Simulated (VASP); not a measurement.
# Y2CBr2 (R-3m) in VASP: a series of runs, part 2 of 2

VASP 6.6.1. Earlier steps stand in the parts before.

**3. Single point, PBE**

The input, INCAR:

```
PREC     = Accurate       # precision mode
ENCUT    = 520            # plane-wave cutoff, eV
EDIFF    = 1E-7           # SCF threshold, eV
ISMEAR   = 0              # smearing method
SIGMA    = 0.01           # smearing width, eV
LREAL    = F              # projectors in reciprocal space
LASPH    = T              # aspherical terms in the spheres
NELM     = 100            # most SCF steps
ALGO     = Normal         # electronic algorithm
ISIF     = 2              # what is computed and relaxed
LWAVE    = F              # write WAVECAR
LCHARG   = T              # write CHGCAR
GGA      = PE             # functional
LELF     = T              # ELF
LVHAR    = T            
NBANDS   = 28             # bands
```

The input, KPOINTS:

```
Automatic mesh
0
Gamma
  8 8 8
```

The input, POSCAR:

```
Y2CBr2
1.0
    1.8847858074      1.0881815933     10.7144628638
   -1.8847858074      1.0881815933     10.7144628638
    0.0000000000     -2.1763631865     10.7144628638
Y C Br
2 1 2
Direct
    0.1252128648      0.1252128648      0.1252128648
    0.8747871352      0.8747871352      0.8747871352
    0.5000000000      0.5000000000      0.5000000000
    0.7317553616      0.7317553616      0.7317553616
    0.2682446384      0.2682446384      0.2682446384
```

Potentials or basis: VASP PAW PBE potentials, release 64 (Y_sv, C, Br).

On the command line:

```
> cat potpaw_PBE.64/Y_sv/POTCAR potpaw_PBE.64/C/POTCAR potpaw_PBE.64/Br/POTCAR > POTCAR
> mpirun -np 1 vasp_std > vasp.out
```

OUTCAR:

```text
PREC = Accurate
   ENCUT = 520
   EDIFF = 1E-7
   ISMEAR = 0
   LREAL = F
   LASPH = T
   NELM = 100
   ISIF = 2
   GGA = PE

 ion  position               nearest neighbor table
   1  0.125  0.125  0.125-   3 2.55   3 2.55   3 2.55   4 2.91   4 2.91   4 2.91   2 3.44   2 3.44
                             2 3.44
   2  0.875  0.875  0.875-   3 2.55   3 2.55   3 2.55   5 2.91   5 2.91   5 2.91   1 3.44   1 3.44
                             1 3.44
   3  0.500  0.500  0.500-   1 2.55   1 2.55   2 2.55   2 2.55   1 2.55   2 2.55
   4  0.732  0.732  0.732-   1 2.91   1 2.91   1 2.91
   5  0.268  0.268  0.268-   2 2.91   2 2.91   2 2.91

  LATTYP: Found a trigonal (rhomboedric) cell.
 ALAT       =    10.9332644338
 COS(alpha) =     0.9405633536

  Lattice vectors:

 A1 = (   1.8847858074,   1.0881815933,  10.7144628638)
 A2 = (  -1.8847858074,   1.0881815933,  10.7144628638)
 A3 = (   0.0000000000,  -2.1763631865,  10.7144628638)

Analysis of symmetry for initial positions (statically):
=====================================================================
 Subroutine PRICEL returns:
 Original cell was already a primitive cell.

 Routine SETGRP: Setting up the symmetry group for a
 trigonal (rhombohedral) supercell.

 Subroutine GETGRP returns: Found 12 space group operations
 (whereof 12 operations were pure point group operations)
 out of a pool of 12 trial point group operations.

The static configuration has the point symmetry D_3d.

Analysis of symmetry for dynamics (positions and initial velocities):
=====================================================================
 Subroutine PRICEL returns:
 Original cell was already a primitive cell.

 Routine SETGRP: Setting up the symmetry group for a
 trigonal (rhombohedral) supercell.

 Subroutine GETGRP returns: Found 12 space group operations
 (whereof 12 operations were pure point group operations)
 out of a pool of 12 trial point group operations.

The dynamic configuration has the point symmetry D_3d.

 Subroutine INISYM returns: Found 12 space group operations
 (whereof 12 operations are pure point group operations),
 and found     1 'primitive' translations

----------------------------------------------------------------------------------------

                                     Primitive cell

  volume of cell :     131.8515

  direct lattice vectors                    reciprocal lattice vectors
     1.884785807  1.088181593 10.714462864     0.265282133  0.153160711  0.031110597
    -1.884785807  1.088181593 10.714462864    -0.265282133  0.153160711  0.031110597
     0.000000000 -2.176363187 10.714462864     0.000000000 -0.306321422  0.031110597

  length of vectors
    10.933264434 10.933264434 10.933264434     0.307897195  0.307897195  0.307897195

  position of ions in fractional coordinates (direct lattice)
     0.125212865  0.125212865  0.125212865
     0.874787135  0.874787135  0.874787135
     0.500000000  0.500000000  0.500000000
     0.731755362  0.731755362  0.731755362
     0.268244638  0.268244638  0.268244638

  ion indices of the primitive-cell ions
   primitive index   ion index
                 1           1
                 2           2
[... 28 lines left out ...]
 Found     65 irreducible k-points:

 Following reciprocal coordinates:
            Coordinates               Weight
  0.000000  0.000000  0.000000      1.000000
  0.125000 -0.000000 -0.000000      6.000000
  0.250000 -0.000000 -0.000000      6.000000
  0.375000 -0.000000 -0.000000      6.000000
  0.500000 -0.000000 -0.000000      3.000000
  0.125000  0.125000 -0.000000      6.000000
[... 16 lines left out ...]
  0.250000  0.125000  0.125000      6.000000
  0.375000  0.125000  0.125000      6.000000
 [... further k-points ...]
   k-points           NKPTS =     65   k-points in BZ     NKDIM =     65   number of bands    NBANDS=     28
   number of dos      NEDOS =    301   number of ions     NIONS =      5
   total plane-waves  NPLWV = 592704
   dimension x,y,z NGX =    84 NGY =   84 NGZ =   84
   dimension x,y,z NGXF=   168 NGYF=  168 NGZF=  168
   ions per type =               2   1   2
   NGX,Y,Z   is equivalent  to a cutoff of  12.77, 12.77, 12.77 a.u.
   NGXF,Y,Z  is equivalent  to a cutoff of  25.55, 25.55, 25.55 a.u.
 SYSTEM =  unknown system
   PREC   = accura    normal or accurate (medium, high low for compatibility)
   ISTART =      0    job   : 0-new  1-cont  2-samecut
   ICHARG =      2    charge: 1-file 2-atom 10-const
   ISPIN  =      1    spin polarized calculation?
   LNONCOLLINEAR =      F non collinear calculations
   LSORBIT =      F    spin-orbit coupling
   LASPH  =      T    aspherical Exc in radial PAW
   ENCUT  =  520.0 eV  38.22 Ry    6.18 a.u.  20.33 20.33 20.33*2*pi/ulx,y,z
   NELM   =    100;   NELMIN=  2; NELMDL= -5     # of ELM steps
   EDIFF  = 0.1E-06   stopping-criterion for ELM
   LREAL  =      F    real-space projection
   EDIFFG = 0.1E-05   stopping-criterion for IOM
   NSW    =      0    number of steps for IOM
   IBRION =     -1    ionic relax: 0-MD 1-quasi-New 2-CG
   NFREE  =      0    steps in history (QN), initial steepest desc. (CG)
   ISIF   =      2    stress and relaxation
   ISYM   =      2    0-nonsym 1-usesym 2-fastsym
   POTIM  = 0.5000    time-step for ionic-motion
   TEBEG  =    0.0;   TEEND  =   0.0 temperature during run
   PSTRESS=    0.0 pullay stress
   NELECT =      40.0000    total number of electrons
   NUPDOWN=      -1.0000    fix difference up-down
   EMIN   =  10.00;   EMAX   =-10.00  energy-range for DOS
   EFERMI =   0.00;   METHOD = LEGACY
   ISMEAR =     0;   SIGMA  =   0.01  broadening in eV -4-tet -1-fermi 0-gaus
   EFERMI_NEDOS =   21; number of points for ismear=-14 and -15
   IALGO  =     38    algorithm
   IMIX   =      4    mixing-type and parameters
     AMIX     =   0.40;   BMIX     =  1.00
     AMIX_MAG =   1.60;   BMIX_MAG =  1.00
  volume/ion in A,a.u.               =      26.37       177.96
  Fermi-wavevector in a.u.,A,eV,Ry     =   1.100018  2.078733 16.463590  1.210040
  Thomas-Fermi vector in A             =   2.236422
   LORBIT       =      0    0 simple, 1 ext, 2 COOP (PROOUT), +10 PAW based schemes
   GGA     = PE    functional components
   LHFCALC =     F    Hartree Fock is set to
   AEXX    =    0.0000 exact exchange contribution
   IVDW    =     0    specifies the selected vdW correction
   LEPSILON=     F    determine dielectric tensor
   LRPA    =     F    only Hartree local field effects (RPA)
 non-spin polarized calculation
 Gauss-broadening in eV      SIGMA  =   0.01
  energy-cutoff  :      520.00
  volume of cell :      131.85
 maximum number of plane-waves:      3574
 NGX is ok and might be reduce to    84
   NGX = 41   NGY = 41   NGZ = 41

 number of electron      40.0000000 magnetization

 Free energy of the ion-electron system (eV)
  ---------------------------------------------------
  ext. energy  EPLUGINS =         0.00000000
  ---------------------------------------------------
  free energy    TOTEN  =       -32.03475362 eV

  energy without entropy =      -32.03475362  energy(sigma->0) =      -32.03475362

 E-fermi :   1.7195     XC(G=0):  -8.7770

 val. band max:        1.6293171718   @ k =   0.0000   0.0000   0.0000
 cond. band min:       2.5208095168   @ k =   0.5000  -0.0000  -0.0000
 fundamental gap:      0.8914923450
 Fermi energy:         1.7195095227

 k-point     1 :       0.0000    0.0000    0.0000
  band No.  band energies     occupation
      1     -39.7449      2.00000
      2     -39.6898      2.00000
      3     -20.0417      2.00000
      4     -19.6470      2.00000
      5     -19.6255      2.00000
      6     -19.6255      2.00000
[... 733 lines left out ...]
     27       7.2510      0.00000
     28       7.4041      0.00000

 [... further k-points ...]

------------------------ aborting loop because EDIFF is reached ----------------------------------------

  FORCE on cell =-STRESS in cart. coord.  units (eV):
  Direction    XX          YY          ZZ          XY          YZ          ZX
  --------------------------------------------------------------------------------------
  -------------------------------------------------------------------------------------
  Total       -0.0645587     -0.0645587     -0.0135622      0.0000000     -0.0000000      0.0000000
  in kB       -0.7844770     -0.7844770     -0.1647989      0.0000000     -0.0000000      0.0000000
  external PRESSURE =      -0.5779176 kB  Pullay stress =       0.0000000 kB

 VOLUME and BASIS-vectors are now :
 -----------------------------------------------------------------------------
  energy-cutoff  :      520.00
  volume of cell :      131.85
      direct lattice vectors                 reciprocal lattice vectors
     1.884785807  1.088181593 10.714462864     0.265282133  0.153160711  0.031110597
    -1.884785807  1.088181593 10.714462864    -0.265282133  0.153160711  0.031110597
     0.000000000 -2.176363187 10.714462864     0.000000000 -0.306321422  0.031110597

 POSITION                                       TOTAL-FORCE (eV/Angst)
 -----------------------------------------------------------------------------------
      0.00000      0.00000      4.02477         0.000000     -0.000000     -0.012806
      0.00000      0.00000     28.11862         0.000000      0.000000      0.012806
      0.00000      0.00000     16.07169        -0.000000      0.000000      0.000000
      0.00000      0.00000     23.52110         0.000000      0.000000      0.007873
      0.00000      0.00000      8.62229         0.000000     -0.000000     -0.007873
 -----------------------------------------------------------------------------------
    total drift:                               -0.000000      0.000000      0.000000

  FREE ENERGIE OF THE ION-ELECTRON SYSTEM (eV)
  ---------------------------------------------------
  free  energy   TOTEN  =       -32.0347536164 eV

  energy  without entropy=      -32.0347536164  energy(sigma->0) =      -32.03475362
```

It took 65 min on 1 thread of Intel Xeon Platinum 8375C at 2.90GHz (Ice Lake), shared host; peak memory 1.3 GiB.

What came out:

```yaml
Free_energy: -32.0348 eV
Pressure: -0.1 GPa
Largest_force: 0.013 eV/Å
Band_gap_on_the_k_mesh: 0.89 eV (least direct gap 0.94 eV)
```

Forces in eV/Å, atoms in the order of the input:
```
Y    0.000  0.000 -0.013
Y    0.000  0.000  0.013
C    0.000  0.000  0.000
Br   0.000  0.000  0.008
Br   0.000  0.000 -0.008
```

A k mesh can miss the band edges.
